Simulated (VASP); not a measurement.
# CaMnO3 (Pm-3m) in VASP: single point with r2SCAN

Aim: the single point of CaMnO3 with r2SCAN.

Program: VASP 6.6.1. These are calculated values, not measurements. Logs are shortened: lines on timing, memory, paths and dates and some standing lists are left out, and cuts for length are marked.

## Step 1: The cell of the first run

Symmetry: Pm-3m, No. 221, cubic system. The conventional cell has a = 3.775 Å, b = 3.775 Å, c = 3.775 Å, α = 90.00°, β = 90.00°, γ = 90.00°. Mn (site symmetry m-3m) has 6 O at 1.89 Å within 2.5 Å. O (site symmetry 4/mmm) has 2 Mn at 1.89 Å within 2.5 Å. Within 3.5 Å of Ca (site symmetry m-3m) lie 12 O at 2.67 Å and 8 Mn at 3.27 Å.

## Step 2: Single point, r2SCAN, collinear spin, ferromagnetic start

File POSCAR:

```
CaMnO3
1.0
    3.7745396500      0.0000000000      0.0000000000
    0.0000000000      3.7745396500      0.0000000000
    0.0000000000      0.0000000000      3.7745396500
Mn O Ca
1 3 1
Direct
    0.0000000000      0.0000000000      0.0000000000
    0.5000000000      0.0000000000      0.0000000000
    0.0000000000      0.5000000000      0.0000000000
    0.0000000000      0.0000000000      0.5000000000
    0.5000000000      0.5000000000      0.5000000000
```

File INCAR.step1:

```
SYSTEM = CaMnO3
PREC = Accurate
ENCUT = 520
ISMEAR = -1
SIGMA = 0.1
LREAL = .False.
LASPH = .True.
NELM = 150
ISPIN = 2
MAGMOM = 3 0 0 0 0
LMAXMIX = 4
NBANDS = 32
GGA = PE
ALGO = Normal
EDIFF = 1E-4
LWAVE = .True.
LCHARG = .False.
```

File INCAR.step2:

```
SYSTEM = CaMnO3
PREC = Accurate
ENCUT = 520
EDIFF = 1E-6
ISMEAR = -1
SIGMA = 0.1
LREAL = .False.
LASPH = .True.
NELM = 150
ALGO = Normal
ISIF = 2
LWAVE = .False.
LCHARG = .False.
ISPIN = 2
MAGMOM = 3 0 0 0 0
LORBIT = 11
LMAXMIX = 4
METAGGA = R2SCAN
LMIXTAU = .True.
NBANDS = 32
ISTART = 1
```

File KPOINTS:

```
Automatic mesh
0
Gamma
  6 6 6
  0 0 0
```

Potentials or basis: VASP PAW PBE potentials, release 64 (Mn_pv, O, Ca_sv).

Command:

```console
$ cat potpaw_PBE.64/Mn_pv/POTCAR potpaw_PBE.64/O/POTCAR potpaw_PBE.64/Ca_sv/POTCAR > POTCAR
$ cp INCAR.step1 INCAR
$ mpirun -np 1 vasp_std > vasp.out
$ cp INCAR.step2 INCAR
$ mpirun -np 1 vasp_std > vasp.out
```

OUTCAR:

```text
SYSTEM = CaMnO3
   PREC = Accurate
   ENCUT = 520
   EDIFF = 1E-6
   ISMEAR = -1
   LREAL = .False.
   LASPH = .True.
   NELM = 150
   ISIF = 2
   ISPIN = 2
   LORBIT = 11
   METAGGA = R2SCAN
   ISTART = 1

 ion  position               nearest neighbor table
   1  0.000  0.000  0.000-   2 1.89   3 1.89   4 1.89   4 1.89   3 1.89   2 1.89
   2  0.500  0.000  0.000-   1 1.89   1 1.89
   3  0.000  0.500  0.000-   1 1.89   1 1.89
   4  0.000  0.000  0.500-   1 1.89   1 1.89
   5  0.500  0.500  0.500-

  LATTYP: Found a simple cubic cell.
 ALAT       =     3.7745396500

  Lattice vectors:

 A1 = (   3.7745396500,   0.0000000000,   0.0000000000)
 A2 = (   0.0000000000,   3.7745396500,   0.0000000000)
 A3 = (   0.0000000000,   0.0000000000,   3.7745396500)

Analysis of symmetry for initial positions (statically):
=====================================================================
 Subroutine PRICEL returns:
 Original cell was already a primitive cell.

 Routine SETGRP: Setting up the symmetry group for a
 simple cubic supercell.

 Subroutine GETGRP returns: Found 48 space group operations
 (whereof 48 operations were pure point group operations)
 out of a pool of 48 trial point group operations.

The static configuration has the point symmetry O_h .

Analysis of symmetry for dynamics (positions and initial velocities):
=====================================================================
 Subroutine PRICEL returns:
 Original cell was already a primitive cell.

 Routine SETGRP: Setting up the symmetry group for a
 simple cubic supercell.

 Subroutine GETGRP returns: Found 48 space group operations
 (whereof 48 operations were pure point group operations)
 out of a pool of 48 trial point group operations.

The dynamic configuration has the point symmetry O_h .

Analysis of structural, dynamic, and magnetic symmetry:
=====================================================================
 Subroutine PRICEL returns:
 Original cell was already a primitive cell.

 Routine SETGRP: Setting up the symmetry group for a
 simple cubic supercell.

 Subroutine GETGRP returns: Found 48 space group operations
 (whereof 48 operations were pure point group operations)
 out of a pool of 48 trial point group operations.

The overall configuration has the point symmetry O_h .

 Subroutine INISYM returns: Found 48 space group operations
 (whereof 48 operations are pure point group operations),
 and found     1 'primitive' translations

----------------------------------------------------------------------------------------

                                     Primitive cell

  volume of cell :      53.7764

  direct lattice vectors                    reciprocal lattice vectors
     3.774539650  0.000000000  0.000000000     0.264932970  0.000000000  0.000000000
     0.000000000  3.774539650  0.000000000     0.000000000  0.264932970  0.000000000
     0.000000000  0.000000000  3.774539650     0.000000000  0.000000000  0.264932970

  length of vectors
     3.774539650  3.774539650  3.774539650     0.264932970  0.264932970  0.264932970

  position of ions in fractional coordinates (direct lattice)
     0.000000000  0.000000000  0.000000000
     0.500000000  0.000000000  0.000000000
     0.000000000  0.500000000  0.000000000
     0.000000000  0.000000000  0.500000000
     0.500000000  0.500000000  0.500000000

  ion indices of the primitive-cell ions
   primitive index   ion index
                 1           1
                 2           2
                 3           3
                 4           4
                 5           5

----------------------------------------------------------------------------------------

 KPOINTS: Automatic mesh

Automatic generation of k-mesh.
 Grid dimensions read from file:
 generate k-points for:    6    6    6

 Generating k-lattice:

  Cartesian coordinates                     Fractional coordinates (reciprocal lattice)
     0.044155495  0.000000000  0.000000000     0.166666667  0.000000000  0.000000000
     0.000000000  0.044155495  0.000000000     0.000000000  0.166666667  0.000000000
     0.000000000  0.000000000  0.044155495     0.000000000  0.000000000  0.166666667

  Length of vectors
     0.044155495  0.044155495  0.044155495

  Shift w.r.t. Gamma in fractional coordinates (k-lattice)
     0.000000000  0.000000000  0.000000000

 Subroutine IBZKPT returns following result:
 ===========================================

 Found     20 irreducible k-points:

 Following reciprocal coordinates:
            Coordinates               Weight
  0.000000  0.000000  0.000000      1.000000
  0.166667  0.000000  0.000000      6.000000
  0.333333  0.000000  0.000000      6.000000
  0.500000  0.000000  0.000000      3.000000
  0.166667  0.166667  0.000000     12.000000
  0.333333  0.166667  0.000000     24.000000
[... 12 lines left out ...]
  0.500000  0.500000  0.333333      6.000000
  0.500000  0.500000  0.500000      1.000000
   k-points           NKPTS =     20   k-points in BZ     NKDIM =     20   number of bands    NBANDS=     32
   number of dos      NEDOS =    301   number of ions     NIONS =      5
   total plane-waves  NPLWV =  21952
   dimension x,y,z NGX =    28 NGY =   28 NGZ =   28
   dimension x,y,z NGXF=    56 NGYF=   56 NGZF=   56
   ions per type =               1   3   1
   NGX,Y,Z   is equivalent  to a cutoff of  12.33, 12.33, 12.33 a.u.
   NGXF,Y,Z  is equivalent  to a cutoff of  24.66, 24.66, 24.66 a.u.
 SYSTEM =  CaMnO3
   PREC   = accura    normal or accurate (medium, high low for compatibility)
   ISTART =      1    job   : 0-new  1-cont  2-samecut
   ICHARG =      0    charge: 1-file 2-atom 10-const
   ISPIN  =      2    spin polarized calculation?
   LNONCOLLINEAR =      F non collinear calculations
   LSORBIT =      F    spin-orbit coupling
   LASPH  =      T    aspherical Exc in radial PAW
   ENCUT  =  520.0 eV  38.22 Ry    6.18 a.u.   7.02  7.02  7.02*2*pi/ulx,y,z
   NELM   =    150;   NELMIN=  2; NELMDL=  0     # of ELM steps
   EDIFF  = 0.1E-05   stopping-criterion for ELM
   LREAL  =      F    real-space projection
   EDIFFG = 0.1E-04   stopping-criterion for IOM
   NSW    =      0    number of steps for IOM
   IBRION =     -1    ionic relax: 0-MD 1-quasi-New 2-CG
   NFREE  =      0    steps in history (QN), initial steepest desc. (CG)
   ISIF   =      2    stress and relaxation
   ISYM   =      2    0-nonsym 1-usesym 2-fastsym
   POTIM  = 0.5000    time-step for ionic-motion
   TEBEG  =    0.0;   TEEND  =   0.0 temperature during run
   PSTRESS=    0.0 pullay stress
   NELECT =      41.0000    total number of electrons
   NUPDOWN=      -1.0000    fix difference up-down
   EMIN   =  10.00;   EMAX   =-10.00  energy-range for DOS
   EFERMI =   0.00;   METHOD = LEGACY
   ISMEAR =    -1;   SIGMA  =   0.10  broadening in eV -4-tet -1-fermi 0-gaus
   EFERMI_NEDOS =   21; number of points for ismear=-14 and -15
   IALGO  =     38    algorithm
   IMIX   =      4    mixing-type and parameters
     AMIX     =   0.40;   BMIX     =  1.00
     AMIX_MAG =   1.60;   BMIX_MAG =  1.00
  volume/ion in A,a.u.               =      10.76        72.58
  Fermi-wavevector in a.u.,A,eV,Ry     =   1.495566  2.826209 30.432374  2.236716
  Thomas-Fermi vector in A             =   2.607694
   LORBIT       =     11    0 simple, 1 ext, 2 COOP (PROOUT), +10 PAW based schemes
   METAGGA = R2SCAN    functional components
   LHFCALC =     F    Hartree Fock is set to
   AEXX    =    0.0000 exact exchange contribution
   IVDW    =     0    specifies the selected vdW correction
   LEPSILON=     F    determine dielectric tensor
   LRPA    =     F    only Hartree local field effects (RPA)
 spin polarized calculation
  energy-cutoff  :      520.00
  volume of cell :       53.78
 maximum number of plane-waves:      1472
   NGX = 15   NGY = 15   NGZ = 15

 number of electron      41.0000001 magnetization       3.1094411

 Free energy of the ion-electron system (eV)
  ---------------------------------------------------
  ext. energy  EPLUGINS =         0.00000000
  ---------------------------------------------------
  free energy    TOTEN  =       -52.49372033 eV

  energy without entropy =      -52.47180194  energy(sigma->0) =      -52.48276114

 E-fermi :   4.2127     XC(G=0): -12.2236

 val. band max:        4.1688751562   @ k =   0.5000   0.5000   0.1667
 cond. band min:       4.2206871346   @ k =   0.5000   0.5000   0.3333
 fundamental gap:      0.0518119784
 Fermi energy:         4.2127118878

 spin component 1

 k-point     1 :       0.0000    0.0000    0.0000
  band No.  band energies     occupation
      1     -48.1977      1.00000
      2     -48.1977      1.00000
      3     -48.1969      1.00000
      4     -36.3000      1.00000
      5     -16.3951      1.00000
      6     -16.3951      1.00000
[... 689 lines left out ...]
     31      19.0168      0.00000
     32      19.0168      0.00000
 Fermi energy:         4.2127118878

 spin component 2

 k-point     1 :       0.0000    0.0000    0.0000
  band No.  band energies     occupation
      1     -44.2271      1.00000
      2     -44.2271      1.00000
      3     -44.2271      1.00000
      4     -36.2931      1.00000
      5     -16.3869      1.00000
      6     -16.3869      1.00000
[... 689 lines left out ...]
     31      19.2463      0.00000
     32      19.2463      0.00000

------------------------ aborting loop because EDIFF is reached ----------------------------------------

  FORCE on cell =-STRESS in cart. coord.  units (eV):
  Direction    XX          YY          ZZ          XY          YZ          ZX
  --------------------------------------------------------------------------------------
  -------------------------------------------------------------------------------------
  Total       -1.6614678     -1.6614678     -1.6614678     -0.0000000      0.0000000      0.0000000
  in kB      -49.5006075    -49.5006075    -49.5006075     -0.0000000      0.0000000      0.0000000
  external PRESSURE =     -49.5006075 kB  Pullay stress =       0.0000000 kB

 VOLUME and BASIS-vectors are now :
 -----------------------------------------------------------------------------
  energy-cutoff  :      520.00
  volume of cell :       53.78
      direct lattice vectors                 reciprocal lattice vectors
     3.774539650  0.000000000  0.000000000     0.264932970  0.000000000  0.000000000
     0.000000000  3.774539650  0.000000000     0.000000000  0.264932970  0.000000000
     0.000000000  0.000000000  3.774539650     0.000000000  0.000000000  0.264932970

 POSITION                                       TOTAL-FORCE (eV/Angst)
 -----------------------------------------------------------------------------------
      0.00000      0.00000      0.00000         0.000000      0.000000      0.000000
      1.88727      0.00000      0.00000         0.000000      0.000000      0.000000
      0.00000      1.88727      0.00000         0.000000      0.000000      0.000000
      0.00000      0.00000      1.88727         0.000000      0.000000      0.000000
      1.88727      1.88727      1.88727         0.000000      0.000000      0.000000
 -----------------------------------------------------------------------------------
    total drift:                               -0.000000      0.000000     -0.000000

  FREE ENERGIE OF THE ION-ELECTRON SYSTEM (eV)
  ---------------------------------------------------
  free  energy   TOTEN  =       -52.4937203326 eV

  energy  without entropy=      -52.4718019435  energy(sigma->0) =      -52.48276114

 total charge

# of ion       s       p       d       tot
------------------------------------------
    1        0.367   6.452   4.861  11.681
    2        1.566   3.498   0.000   5.064
    3        1.566   3.498   0.000   5.064
    4        1.566   3.498   0.000   5.064
    5        2.012   5.852   0.188   8.052
--------------------------------------------------
tot          7.077  22.799   5.050  34.926

 magnetization (x)

# of ion       s       p       d       tot
------------------------------------------
    1        0.003   0.009   2.744   2.756
    2        0.002   0.074   0.000   0.076
    3        0.002   0.074   0.000   0.076
    4        0.002   0.074   0.000   0.076
    5        0.001   0.001   0.004   0.006
--------------------------------------------------
tot          0.010   0.230   2.748   2.989
```

It took 3.9 min on 1 thread of Intel Xeon Platinum 8375C at 2.90GHz (Ice Lake), shared host; peak memory 0.21 GiB.

What came out:

```yaml
Free_energy: -52.4937 eV
Pressure: -5.0 GPa
Net_moment: 3.11 μB per cell
Site_moments: Mn +2.76; O +0.08; Ca +0.01 μB
Valence_electrons_inside_the_program's_atomic_spheres: Mn 11.68; O 5.06; Ca 8.05
```

Caveat: the PAW data sets were made with another functional, which shifts forces and pressure a little; a cell with one magnetic atom can't hold antiferromagnetic order, which such compounds often take; semilocal functionals often make such compounds metallic where correlation or magnetic order opens a gap, which also shifts bond lengths.
